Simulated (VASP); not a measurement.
# CaMg (R-3m) in VASP: settings compared, part 2 of 2

VASP 6.6.1. Earlier steps stand in the parts before.

## 3. Relaxation of the atoms, RPBE

INCAR reads:

```
PREC     = Accurate       # precision mode
ENCUT    = 520            # plane-wave cutoff, eV
EDIFF    = 1E-6           # SCF threshold, eV
ISMEAR   = 1              # smearing method
SIGMA    = 0.2            # smearing width, eV
LREAL    = F              # projectors in reciprocal space
LASPH    = T              # aspherical terms in the spheres
NELM     = 80             # most SCF steps
ALGO     = Normal         # electronic algorithm
ISIF     = 2              # what is computed and relaxed
LWAVE    = F              # write WAVECAR
LCHARG   = F              # write CHGCAR
GGA      = RP             # functional
IBRION   = 2              # ionic algorithm
NSW      = 60             # ionic steps
EDIFFG   = -0.01          # ionic threshold
```

KPOINTS reads:

```
regular mesh
0
Gamma
  5 5 5
```

POSCAR reads:

```
CaMg
1.0
    3.9536204600      2.2826238300      4.5085705800
   -3.9536204600      2.2826238300      4.5085705800
    0.0000000000     -4.5652476700      4.5085705800
Ca Mg
2 2
Direct
    0.0000000000      0.0000000000      0.0000000000
    0.5000000000      0.5000000000      0.5000000000
    0.2490698000      0.2490698000      0.2490698000
    0.7509302000      0.7509302000      0.7509302000
```

Potentials or basis: VASP PAW PBE potentials, release 64 (Ca_sv, Mg).

Command:

```bash
> cat potpaw_PBE.64/Ca_sv/POTCAR potpaw_PBE.64/Mg/POTCAR > POTCAR
> mpirun -np 1 vasp_std > vasp.out
```

OUTCAR:

```text
PREC = Accurate
   ENCUT = 520
   EDIFF = 1E-6
   ISMEAR = 1
   LREAL = F
   LASPH = T
   NELM = 80
   ISIF = 2
   GGA = RP
   IBRION = 2
   NSW = 60
   EDIFFG = -0.01

 ion  position               nearest neighbor table
   1  0.000  0.000  0.000-   3 3.37   4 3.37
   2  0.500  0.500  0.500-   3 3.39   4 3.39
   3  0.249  0.249  0.249-   1 3.37   2 3.39
   4  0.751  0.751  0.751-   1 3.37   2 3.39

  LATTYP: Found a trigonal (rhomboedric) cell.
 ALAT       =     6.4162835790
 COS(alpha) =     0.2406310302

  Lattice vectors:

 A1 = (   3.9536204600,   2.2826238300,   4.5085705800)
 A2 = (  -3.9536204600,   2.2826238300,   4.5085705800)
 A3 = (   0.0000000000,  -4.5652476700,   4.5085705800)

Analysis of symmetry for initial positions (statically):
=====================================================================
 Subroutine PRICEL returns:
 Original cell was already a primitive cell.

 Routine SETGRP: Setting up the symmetry group for a
 trigonal (rhombohedral) supercell.

 Subroutine GETGRP returns: Found 12 space group operations
 (whereof 12 operations were pure point group operations)
 out of a pool of 12 trial point group operations.

The static configuration has the point symmetry D_3d.

Analysis of symmetry for dynamics (positions and initial velocities):
=====================================================================
 Subroutine PRICEL returns:
 Original cell was already a primitive cell.

 Routine SETGRP: Setting up the symmetry group for a
 trigonal (rhombohedral) supercell.

 Subroutine GETGRP returns: Found 12 space group operations
 (whereof 12 operations were pure point group operations)
 out of a pool of 12 trial point group operations.

The dynamic configuration has the point symmetry D_3d.

 Subroutine INISYM returns: Found 12 space group operations
 (whereof 12 operations are pure point group operations),
 and found     1 'primitive' translations

----------------------------------------------------------------------------------------

                                     Primitive cell

  volume of cell :     244.1290

  direct lattice vectors                    reciprocal lattice vectors
     3.953620460  2.282623830  4.508570580     0.126466363  0.073015389  0.073933263
    -3.953620460  2.282623830  4.508570580    -0.126466363  0.073015389  0.073933263
     0.000000000 -4.565247670  4.508570580     0.000000000 -0.146030778  0.073933263

  length of vectors
     6.416283579  6.416283579  6.416283579     0.163679917  0.163679917  0.163679917

  position of ions in fractional coordinates (direct lattice)
     0.000000000  0.000000000  0.000000000
     0.500000000  0.500000000  0.500000000
     0.249069800  0.249069800  0.249069800
     0.750930200  0.750930200  0.750930200

  ion indices of the primitive-cell ions
   primitive index   ion index
                 1           1
                 2           2
                 3           3
                 4           4

----------------------------------------------------------------------------------------

 KPOINTS: regular mesh

Automatic generation of k-mesh.
 Grid dimensions read from file:
 generate k-points for:    5    5    5

 Generating k-lattice:

  Cartesian coordinates                     Fractional coordinates (reciprocal lattice)
     0.025293273  0.014603078  0.014786653     0.200000000  0.000000000  0.000000000
    -0.025293273  0.014603078  0.014786653     0.000000000  0.200000000  0.000000000
     0.000000000 -0.029206156  0.014786653     0.000000000  0.000000000  0.200000000

  Length of vectors
     0.032735983  0.032735983  0.032735983

  Shift w.r.t. Gamma in fractional coordinates (k-lattice)
     0.000000000  0.000000000  0.000000000

 Subroutine IBZKPT returns following result:
 ===========================================

 Found     19 irreducible k-points:

 Following reciprocal coordinates:
            Coordinates               Weight
  0.000000  0.000000  0.000000      1.000000
  0.200000  0.000000  0.000000      6.000000
  0.400000  0.000000  0.000000      6.000000
  0.200000  0.200000  0.000000      6.000000
  0.400000  0.200000  0.000000     12.000000
 -0.400000  0.200000 -0.000000     12.000000
[... 11 lines left out ...]
  0.400000  0.400000  0.400000      2.000000
 -0.400000  0.400000  0.400000      6.000000
   k-points           NKPTS =     19   k-points in BZ     NKDIM =     19   number of bands    NBANDS=     16
   number of dos      NEDOS =    301   number of ions     NIONS =      4
   total plane-waves  NPLWV = 110592
   dimension x,y,z NGX =    48 NGY =   48 NGZ =   48
   dimension x,y,z NGXF=    96 NGYF=   96 NGZF=   96
   ions per type =               2   2
   NGX,Y,Z   is equivalent  to a cutoff of  12.44, 12.44, 12.44 a.u.
   NGXF,Y,Z  is equivalent  to a cutoff of  24.87, 24.87, 24.87 a.u.
 SYSTEM =  unknown system
   PREC   = accura    normal or accurate (medium, high low for compatibility)
   ISTART =      0    job   : 0-new  1-cont  2-samecut
   ICHARG =      2    charge: 1-file 2-atom 10-const
   ISPIN  =      1    spin polarized calculation?
   LNONCOLLINEAR =      F non collinear calculations
   LSORBIT =      F    spin-orbit coupling
   LASPH  =      T    aspherical Exc in radial PAW
   ENCUT  =  520.0 eV  38.22 Ry    6.18 a.u.  11.93 11.93 11.93*2*pi/ulx,y,z
   NELM   =     80;   NELMIN=  2; NELMDL= -5     # of ELM steps
   EDIFF  = 0.1E-05   stopping-criterion for ELM
   LREAL  =      F    real-space projection
   EDIFFG = -.1E-01   stopping-criterion for IOM
   NSW    =     60    number of steps for IOM
   IBRION =      2    ionic relax: 0-MD 1-quasi-New 2-CG
   NFREE  =      1    steps in history (QN), initial steepest desc. (CG)
   ISIF   =      2    stress and relaxation
   ISYM   =      2    0-nonsym 1-usesym 2-fastsym
   POTIM  = 0.5000    time-step for ionic-motion
   TEBEG  =    0.0;   TEEND  =   0.0 temperature during run
   PSTRESS=    0.0 pullay stress
   NELECT =      24.0000    total number of electrons
   NUPDOWN=      -1.0000    fix difference up-down
   EMIN   =  10.00;   EMAX   =-10.00  energy-range for DOS
   EFERMI =   0.00;   METHOD = LEGACY
   ISMEAR =     1;   SIGMA  =   0.20  broadening in eV -4-tet -1-fermi 0-gaus
   EFERMI_NEDOS =   21; number of points for ismear=-14 and -15
   IALGO  =     38    algorithm
   IMIX   =      4    mixing-type and parameters
     AMIX     =   0.40;   BMIX     =  1.00
     AMIX_MAG =   1.60;   BMIX_MAG =  1.00
  volume/ion in A,a.u.               =      61.03       411.87
  Fermi-wavevector in a.u.,A,eV,Ry     =   0.755565  1.427812  7.767283  0.570879
  Thomas-Fermi vector in A             =   1.853489
   LORBIT       =      0    0 simple, 1 ext, 2 COOP (PROOUT), +10 PAW based schemes
   GGA     = RP    functional components
   LHFCALC =     F    Hartree Fock is set to
   AEXX    =    0.0000 exact exchange contribution
   IVDW    =     0    specifies the selected vdW correction
   LEPSILON=     F    determine dielectric tensor
   LRPA    =     F    only Hartree local field effects (RPA)
 conjugate gradient relaxation of ions
 non-spin polarized calculation
 Methfessel and Paxton  Order N= 1 SIGMA  =   0.20
  energy-cutoff  :      520.00
  volume of cell :      244.13
 maximum number of plane-waves:      6602
   NGX = 23   NGY = 23   NGZ = 23

--------------------------------------- Ionic step        1  -------------------------------------------

 number of electron      24.0000003 magnetization

 Free energy of the ion-electron system (eV)
  ---------------------------------------------------
  ext. energy  EPLUGINS =         0.00000000
  ---------------------------------------------------
  free energy    TOTEN  =        -3.52323994 eV

  energy without entropy =       -3.52310849  energy(sigma->0) =       -3.52319612

------------------------ aborting loop because EDIFF is reached ----------------------------------------

  FORCE on cell =-STRESS in cart. coord.  units (eV):
  Direction    XX          YY          ZZ          XY          YZ          ZX
  --------------------------------------------------------------------------------------
  -------------------------------------------------------------------------------------
  Total       -5.4966302     -5.4966301     -0.0198519      0.0000000      0.0000000      0.0000000
  in kB      -36.0734478    -36.0734477     -0.1302849      0.0000000      0.0000000      0.0000000
  external PRESSURE =     -24.0923935 kB  Pullay stress =       0.0000000 kB
[... 99 lines left out ...]
  energy  without entropy=       -3.5233747686  energy(sigma->0) =       -3.52346324

--------------------------------------- Ionic step        4  -------------------------------------------

 number of electron      24.0000003 magnetization

 Free energy of the ion-electron system (eV)
  ---------------------------------------------------
  ext. energy  EPLUGINS =         0.00000000
  ---------------------------------------------------
  free energy    TOTEN  =        -3.52361013 eV

  energy without entropy =       -3.52347703  energy(sigma->0) =       -3.52356576

 E-fermi :   0.0948     XC(G=0):  -6.1237

 val. band max:        0.0877904067   @ k =   0.0000   0.0000   0.0000
 cond. band min:       0.1511265346   @ k =  -0.2000   0.4000   0.2000
 fundamental gap:      0.0633361279
 Fermi energy:         0.0947877682

 k-point     1 :       0.0000    0.0000    0.0000
  band No.  band energies     occupation
      1     -43.2562      2.00000
      2     -43.2533      2.00000
      3     -24.1706      2.00000
      4     -24.1706      2.00000
      5     -24.1668      2.00000
      6     -24.1668      2.00000
[... 8 lines left out ...]
     15       1.1923     -0.00000
     16       1.3278     -0.00000
[... 371 lines left out ...]
  FREE ENERGIE OF THE ION-ELECTRON SYSTEM (eV)
  ---------------------------------------------------
  free  energy   TOTEN  =        -3.5236101262 eV

  energy  without entropy=       -3.5234770310  energy(sigma->0) =       -3.52356576

 reached required accuracy - stopping structural energy minimisation
```

It took 78 s on 1 thread of Intel Xeon Platinum 8559C (Emerald Rapids), shared host; peak memory 0.37 GiB.

Results:

* Free energy: -3.5236 eV
* Energy gained by relaxing: 0.1 meV/atom
* Ionic steps: 4
* Pressure after relaxing: -2.4 GPa
* Largest force after relaxing: 0.004 eV/Å
* Band gap on the k mesh: none (metal or under the smearing width)

Forces in eV/Å, atoms in the order of the input:
```
Ca   0.000  0.000  0.000
Ca   0.000  0.000  0.000
Mg   0.000  0.000 -0.004
Mg   0.000  0.000  0.004
```

Step by step:
| step | energy change (eV) | largest force (eV/Å) | pressure (GPa) |
| --- | --- | --- | --- |
| 1 | 0.0000 | 0.0298 | -2.41 |
| 2 | -0.0001 | 0.0264 | -2.41 |
| 3 | -0.0003 | 0.0161 | -2.41 |
| 4 | -0.0004 | 0.0044 | -2.41 |

Final structure:
```
Ca Mg
1.0
     3.95362    2.28262    4.50857
    -3.95362    2.28262    4.50857
     0.00000   -4.56525    4.50857
Ca Mg
2 2
Cartesian
  0.0000 0.0000 13.5257
  0.0000 0.0000 6.7629
  0.0000 0.0000 3.3832
  0.0000 0.0000 10.1425
```

Levels at points of the mesh, in eV from the Fermi level:
| k point | band 10 | band 11 | band 12 | band 13 | band 14 | band 15 |
| --- | --- | --- | --- | --- | --- | --- |
| (0.00, 0.00, 0.00) | -1.09 | -0.19 | -0.01 | -0.01 | 1.10 | 1.10 |

Caveat: the PAW data sets were made with another functional, which shifts forces and pressure a little.

## 4. The reference run

An earlier run on the cell as given: functional PBE; potentials or basis VASP PAW PBE potentials, release 64 (Ca_sv, Mg); cutoff 520 eV; k mesh 5 × 5 × 5; occupations fermi-dirac, width 0.05 eV; no spin polarisation.

- Pressure: -2.6 GPa
- Largest force: 0.028 eV/Å
- Band gap on the k mesh: none (metal or under the smearing width)

## 5. The runs side by side

```tsv
task	level	cell	cutoff (eV)	smearing	gap on the mesh (eV)	pressure (GPa)	largest force (eV/Å)
relaxation of cell and atoms	PBE	relaxed	600	methfessel-paxton 0.2 eV	none	0.0	0.01
relaxation of the atoms	RPBE	atoms relaxed	520	methfessel-paxton 0.2 eV	none	-2.4	-
single point	PBE	as given	520	fermi-dirac 0.05 eV	none	-2.6	0.03
```

Alike in all rows: potentials or basis VASP PAW PBE potentials, release 64 (Ca_sv, Mg); no spin polarisation; k mesh 5 × 5 × 5.

Caveats: the PAW data sets were made with another functional, which shifts forces and pressure a little (some runs).

Absolute energies hang on the potentials; compare differences alone.
